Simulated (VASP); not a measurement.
# Be3PbS (Pm-3m) in VASP: notebook

The runs below take Be3PbS through single point, with PBE.

All numbers are computed with VASP 6.6.1; they aren't measurements. Logs are shortened: lines on timing, memory, paths and dates and some standing lists are left out, and cuts for length are marked.

## Step 1: The cell of the first run

Symmetry: Pm-3m, No. 221, cubic system. The conventional cell has a = 4.455 Å, b = 4.455 Å, c = 4.455 Å, α = 90.00°, β = 90.00°, γ = 90.00°. Pb (site symmetry m-3m) has 12 Be at 3.15 Å and 8 S at 3.86 Å within 4.1 Å. Within 2.9 Å of S (site symmetry m-3m) lie 6 Be at 2.23 Å. Be (site symmetry 4/mmm) has 2 S at 2.23 Å within 2.9 Å.

## Step 2: Single point, PBE

Input file INCAR:

```
  PREC = Accurate
  ENCUT = 600
  EDIFF = 1E-6
  ISMEAR = 0
  SIGMA = 0.05
  LREAL = F
  LASPH = T
  NELM = 120
  ALGO = Normal
  ISIF = 2
  LWAVE = F
  LCHARG = F
  GGA = PE
  NBANDS = 21
  GGA_COMPAT = F
```

Input file KPOINTS:

```
Automatic mesh
0
Gamma
  4 4 4
```

Input file POSCAR:

```
Be3PbS
1.0
    4.4547611301      0.0000000000      0.0000000000
    0.0000000000      4.4547611301      0.0000000000
    0.0000000000      0.0000000000      4.4547611301
Pb S Be
1 1 3
Direct
    0.0000000000      0.0000000000      0.0000000000
    0.5000000000      0.5000000000      0.5000000000
    0.5000000000      0.5000000000      0.0000000000
    0.5000000000      0.0000000000      0.5000000000
    0.0000000000      0.5000000000      0.5000000000
```

Potentials or basis: VASP PAW PBE potentials, release 64 (Pb_d, S, Be).

The run is started by

```bash
$ cat potpaw_PBE.64/Pb_d/POTCAR potpaw_PBE.64/S/POTCAR potpaw_PBE.64/Be/POTCAR > POTCAR
$ mpirun -np 1 vasp_std > vasp.out
```

OUTCAR:

```text
PREC = Accurate
   ENCUT = 600
   EDIFF = 1E-6
   ISMEAR = 0
   LREAL = F
   LASPH = T
   NELM = 120
   ISIF = 2
   GGA = PE

 ion  position               nearest neighbor table
   1  0.000  0.000  0.000-   3 3.15   4 3.15   5 3.15   4 3.15   5 3.15   3 3.15   5 3.15   5 3.15
                             3 3.15   4 3.15   4 3.15   3 3.15
   2  0.500  0.500  0.500-   3 2.23   4 2.23   5 2.23   3 2.23   4 2.23   5 2.23
   3  0.500  0.500  0.000-   2 2.23   2 2.23   1 3.15   1 3.15   1 3.15   1 3.15
   4  0.500  0.000  0.500-   2 2.23   2 2.23   1 3.15   1 3.15   1 3.15   1 3.15
   5  0.000  0.500  0.500-   2 2.23   2 2.23   1 3.15   1 3.15   1 3.15   1 3.15

  LATTYP: Found a simple cubic cell.
 ALAT       =     4.4547611301

  Lattice vectors:

 A1 = (   4.4547611301,   0.0000000000,   0.0000000000)
 A2 = (   0.0000000000,   4.4547611301,   0.0000000000)
 A3 = (   0.0000000000,   0.0000000000,   4.4547611301)

Analysis of symmetry for initial positions (statically):
=====================================================================
 Subroutine PRICEL returns:
 Original cell was already a primitive cell.

 Routine SETGRP: Setting up the symmetry group for a
 simple cubic supercell.

 Subroutine GETGRP returns: Found 48 space group operations
 (whereof 48 operations were pure point group operations)
 out of a pool of 48 trial point group operations.

The static configuration has the point symmetry O_h .

Analysis of symmetry for dynamics (positions and initial velocities):
=====================================================================
 Subroutine PRICEL returns:
 Original cell was already a primitive cell.

 Routine SETGRP: Setting up the symmetry group for a
 simple cubic supercell.

 Subroutine GETGRP returns: Found 48 space group operations
 (whereof 48 operations were pure point group operations)
 out of a pool of 48 trial point group operations.

The dynamic configuration has the point symmetry O_h .

 Subroutine INISYM returns: Found 48 space group operations
 (whereof 48 operations are pure point group operations),
 and found     1 'primitive' translations

----------------------------------------------------------------------------------------

                                     Primitive cell

  volume of cell :      88.4043

  direct lattice vectors                    reciprocal lattice vectors
     4.454761130  0.000000000  0.000000000     0.224478927  0.000000000  0.000000000
     0.000000000  4.454761130  0.000000000     0.000000000  0.224478927  0.000000000
     0.000000000  0.000000000  4.454761130     0.000000000  0.000000000  0.224478927

  length of vectors
     4.454761130  4.454761130  4.454761130     0.224478927  0.224478927  0.224478927

  position of ions in fractional coordinates (direct lattice)
     0.000000000  0.000000000  0.000000000
     0.500000000  0.500000000  0.500000000
     0.500000000  0.500000000  0.000000000
     0.500000000  0.000000000  0.500000000
     0.000000000  0.500000000  0.500000000

  ion indices of the primitive-cell ions
   primitive index   ion index
                 1           1
                 2           2
                 3           3
                 4           4
                 5           5

----------------------------------------------------------------------------------------

 KPOINTS: Automatic mesh

Automatic generation of k-mesh.
 Grid dimensions read from file:
 generate k-points for:    4    4    4

 Generating k-lattice:

  Cartesian coordinates                     Fractional coordinates (reciprocal lattice)
     0.056119732  0.000000000  0.000000000     0.250000000  0.000000000  0.000000000
     0.000000000  0.056119732  0.000000000     0.000000000  0.250000000  0.000000000
     0.000000000  0.000000000  0.056119732     0.000000000  0.000000000  0.250000000

  Length of vectors
     0.056119732  0.056119732  0.056119732

  Shift w.r.t. Gamma in fractional coordinates (k-lattice)
     0.000000000  0.000000000  0.000000000

 Subroutine IBZKPT returns following result:
 ===========================================

 Found     10 irreducible k-points:

 Following reciprocal coordinates:
            Coordinates               Weight
  0.000000  0.000000  0.000000      1.000000
  0.250000  0.000000  0.000000      6.000000
  0.500000  0.000000  0.000000      3.000000
  0.250000  0.250000  0.000000     12.000000
  0.500000  0.250000  0.000000     12.000000
  0.500000  0.500000  0.000000      3.000000
  0.250000  0.250000  0.250000      8.000000
  0.500000  0.250000  0.250000     12.000000
  0.500000  0.500000  0.250000      6.000000
  0.500000  0.500000  0.500000      1.000000
   k-points           NKPTS =     10   k-points in BZ     NKDIM =     10   number of bands    NBANDS=     21
   number of dos      NEDOS =    301   number of ions     NIONS =      5
   total plane-waves  NPLWV =  46656
   dimension x,y,z NGX =    36 NGY =   36 NGZ =   36
   dimension x,y,z NGXF=    72 NGYF=   72 NGZF=   72
   ions per type =               1   1   3
   NGX,Y,Z   is equivalent  to a cutoff of  13.43, 13.43, 13.43 a.u.
   NGXF,Y,Z  is equivalent  to a cutoff of  26.87, 26.87, 26.87 a.u.
 SYSTEM =  unknown system
   PREC   = accura    normal or accurate (medium, high low for compatibility)
   ISTART =      0    job   : 0-new  1-cont  2-samecut
   ICHARG =      2    charge: 1-file 2-atom 10-const
   ISPIN  =      1    spin polarized calculation?
   LNONCOLLINEAR =      F non collinear calculations
   LSORBIT =      F    spin-orbit coupling
   LASPH  =      T    aspherical Exc in radial PAW
   ENCUT  =  600.0 eV  44.10 Ry    6.64 a.u.   8.90  8.90  8.90*2*pi/ulx,y,z
   NELM   =    120;   NELMIN=  2; NELMDL= -5     # of ELM steps
   EDIFF  = 0.1E-05   stopping-criterion for ELM
   LREAL  =      F    real-space projection
   EDIFFG = 0.1E-04   stopping-criterion for IOM
   NSW    =      0    number of steps for IOM
   IBRION =     -1    ionic relax: 0-MD 1-quasi-New 2-CG
   NFREE  =      0    steps in history (QN), initial steepest desc. (CG)
   ISIF   =      2    stress and relaxation
   ISYM   =      2    0-nonsym 1-usesym 2-fastsym
   POTIM  = 0.5000    time-step for ionic-motion
   TEBEG  =    0.0;   TEEND  =   0.0 temperature during run
   PSTRESS=    0.0 pullay stress
   NELECT =      26.0000    total number of electrons
   NUPDOWN=      -1.0000    fix difference up-down
   EMIN   =  10.00;   EMAX   =-10.00  energy-range for DOS
   EFERMI =   0.00;   METHOD = LEGACY
   ISMEAR =     0;   SIGMA  =   0.05  broadening in eV -4-tet -1-fermi 0-gaus
   EFERMI_NEDOS =   21; number of points for ismear=-14 and -15
   IALGO  =     38    algorithm
   IMIX   =      4    mixing-type and parameters
     AMIX     =   0.40;   BMIX     =  1.00
     AMIX_MAG =   1.60;   BMIX_MAG =  1.00
  volume/ion in A,a.u.               =      17.68       119.32
  Fermi-wavevector in a.u.,A,eV,Ry     =   1.088700  2.057345 16.126544  1.185268
  Thomas-Fermi vector in A             =   2.224887
   LORBIT       =      0    0 simple, 1 ext, 2 COOP (PROOUT), +10 PAW based schemes
   GGA     = PE    functional components
   LHFCALC =     F    Hartree Fock is set to
   AEXX    =    0.0000 exact exchange contribution
   IVDW    =     0    specifies the selected vdW correction
   LEPSILON=     F    determine dielectric tensor
   LRPA    =     F    only Hartree local field effects (RPA)
 non-spin polarized calculation
 Gauss-broadening in eV      SIGMA  =   0.05
  energy-cutoff  :      600.00
  volume of cell :       88.40
 maximum number of plane-waves:      3016
 NGX is ok and might be reduce to    36
   NGX = 17   NGY = 17   NGZ = 17

 number of electron      25.9999998 magnetization

 Free energy of the ion-electron system (eV)
  ---------------------------------------------------
  ext. energy  EPLUGINS =         0.00000000
  ---------------------------------------------------
  free energy    TOTEN  =       -15.32176504 eV

  energy without entropy =      -15.31612643  energy(sigma->0) =      -15.31894573

 E-fermi :   5.6939     XC(G=0):  -9.6379

 val. band max:        5.5942849342   @ k =   0.2500   0.0000   0.0000
 cond. band min:       5.7117896931   @ k =   0.2500   0.2500   0.0000
 fundamental gap:      0.1175047588
 Fermi energy:         5.6939212263

 k-point     1 :       0.0000    0.0000    0.0000
  band No.  band energies     occupation
      1     -10.6470      2.00000
      2     -10.6470      2.00000
      3     -10.6319      2.00000
      4     -10.6319      2.00000
      5     -10.6319      2.00000
      6      -9.6574      2.00000
[... 13 lines left out ...]
     20      11.5407      0.00000
     21      11.5407      0.00000

 k-point     2 :       0.2500    0.0000    0.0000
  band No.  band energies     occupation
      1     -10.6464      2.00000
      2     -10.6388      2.00000
      3     -10.6388      2.00000
      4     -10.6317      2.00000
      5     -10.6314      2.00000
      6      -9.5999      2.00000
[... 13 lines left out ...]
     20      11.7145      0.00000
     21      12.4163      0.00000

 k-point     3 :       0.5000    0.0000    0.0000
  band No.  band energies     occupation
      1     -10.6457      2.00000
      2     -10.6456      2.00000
      3     -10.6456      2.00000
      4     -10.6309      2.00000
      5     -10.6165      2.00000
      6      -9.5395      2.00000
[... 13 lines left out ...]
     20      10.6981      0.00000
     21      11.1217      0.00000
[... 121 lines left out ...]
 k-point     9 :       0.5000    0.5000    0.2500
  band No.  band energies     occupation
      1     -10.6745      2.00000
      2     -10.6510      2.00000
      3     -10.6510      2.00000
      4     -10.6138      2.00000
      5     -10.5978      2.00000
      6      -9.4350      2.00000
[... 13 lines left out ...]
     20      10.7437      0.00000
     21      10.7437      0.00000

 k-point    10 :       0.5000    0.5000    0.5000
  band No.  band energies     occupation
      1     -10.6585      2.00000
      2     -10.6585      2.00000
      3     -10.6585      2.00000
      4     -10.5972      2.00000
      5     -10.5972      2.00000
      6      -9.4383      2.00000
[... 13 lines left out ...]
     20      11.9058      0.00000
     21      11.9058      0.00000

------------------------ aborting loop because EDIFF is reached ----------------------------------------

  FORCE on cell =-STRESS in cart. coord.  units (eV):
  Direction    XX          YY          ZZ          XY          YZ          ZX
  --------------------------------------------------------------------------------------
  -------------------------------------------------------------------------------------
  Total       -4.2472767     -4.2472767     -4.2472767     -0.0000000      0.0000000     -0.0000000
  in kB      -76.9746772    -76.9746772    -76.9746772     -0.0000000      0.0000000     -0.0000000
  external PRESSURE =     -76.9746772 kB  Pullay stress =       0.0000000 kB

 VOLUME and BASIS-vectors are now :
 -----------------------------------------------------------------------------
  energy-cutoff  :      600.00
  volume of cell :       88.40
      direct lattice vectors                 reciprocal lattice vectors
     4.454761130  0.000000000  0.000000000     0.224478927  0.000000000  0.000000000
     0.000000000  4.454761130  0.000000000     0.000000000  0.224478927  0.000000000
     0.000000000  0.000000000  4.454761130     0.000000000  0.000000000  0.224478927

 POSITION                                       TOTAL-FORCE (eV/Angst)
 -----------------------------------------------------------------------------------
      0.00000      0.00000      0.00000         0.000000      0.000000      0.000000
      2.22738      2.22738      2.22738         0.000000      0.000000      0.000000
      2.22738      2.22738      0.00000         0.000000      0.000000      0.000000
      2.22738      0.00000      2.22738         0.000000      0.000000      0.000000
      0.00000      2.22738      2.22738         0.000000      0.000000      0.000000
 -----------------------------------------------------------------------------------
    total drift:                                0.000000      0.000000      0.000000

  FREE ENERGIE OF THE ION-ELECTRON SYSTEM (eV)
  ---------------------------------------------------
  free  energy   TOTEN  =       -15.3217650383 eV

  energy  without entropy=      -15.3161264263  energy(sigma->0) =      -15.31894573
```

Run time: 12 s. Hardware: 1 thread of Intel Xeon 8481C, shared host; peak memory 0.22 GiB.

Results:

```
Free energy            : -15.3218 eV
Pressure               : -7.7 GPa
Band gap on the k mesh : zero (bands 13 and 14 overlap by 0.68 eV)
```

Caveat: the cell stands under tension; semilocal functionals underestimate gaps, and a narrow one can read as zero; spin-orbit coupling is left out, which moves the levels of the heavy elements.

## Step 3: Single point, PBE

This run uses another cell than the first one, of 15.30 Å³/atom.

Input file INCAR:

```
PREC = Accurate
ENCUT = 600
EDIFF = 1E-6
ISMEAR = 0
SIGMA = 0.05
LREAL = F
LASPH = T
NELM = 120
ALGO = Normal
ISIF = 2
LWAVE = F
LCHARG = F
GGA = PE
NBANDS = 21
GGA_COMPAT = F
```

KPOINTS is that of step 2.

Changes to POSCAR since step 2:

```diff
@@ -2,5 +2,5 @@
 1.0
-    4.4547611301      0.0000000000      0.0000000000
-    0.0000000000      4.4547611301      0.0000000000
-    0.0000000000      0.0000000000      4.4547611301
+    4.2448750799      0.0000000000      0.0000000000
+    0.0000000000      4.2448750799      0.0000000000
+    0.0000000000      0.0000000000      4.2448750799
 Pb S Be
```

Potentials or basis: VASP PAW PBE potentials, release 64 (Pb_d, S, Be).

The run is started by

```bash
$ cat potpaw_PBE.64/Pb_d/POTCAR potpaw_PBE.64/S/POTCAR potpaw_PBE.64/Be/POTCAR > POTCAR
$ mpirun -np 1 vasp_std > vasp.out
```

Run time: 22 s. Hardware: 1 thread of Intel Xeon 8481C, shared host; peak memory 0.21 GiB.

The run converged. Its results:

```yaml
Free_energy: -15.6365 eV
Pressure: 0.2 GPa
Band_gap_on_the_k_mesh: zero (bands 13 and 14 overlap by 0.68 eV)
```

Levels at points of the mesh, in eV from the Fermi level:
| k point | band 11 | band 12 | band 13 | band 14 | band 15 | band 16 |
| --- | --- | --- | --- | --- | --- | --- |
| (0.00, 0.00, 0.00) | -0.70 | -0.70 | 0.57 | 0.57 | 0.57 | 2.58 |
| (0.50, 0.00, 0.00) | -3.68 | -0.86 | -0.86 | 0.00 | 1.61 | 3.43 |
| (0.50, 0.50, 0.00) | -0.80 | -0.80 | -0.32 | 0.84 | 1.09 | 1.09 |
| (0.50, 0.50, 0.50) | -4.09 | -4.09 | -4.09 | 3.11 | 3.11 | 4.57 |

Caveat: the k points lie up to 0.37 Å⁻¹ apart, too coarse for converged energies and pressures of a metal; semilocal functionals underestimate gaps, and a narrow one can read as zero; spin-orbit coupling is left out, which moves the levels of the heavy elements.

The gap in the log of VASP goes by the Fermi energy; the results here count the filled bands.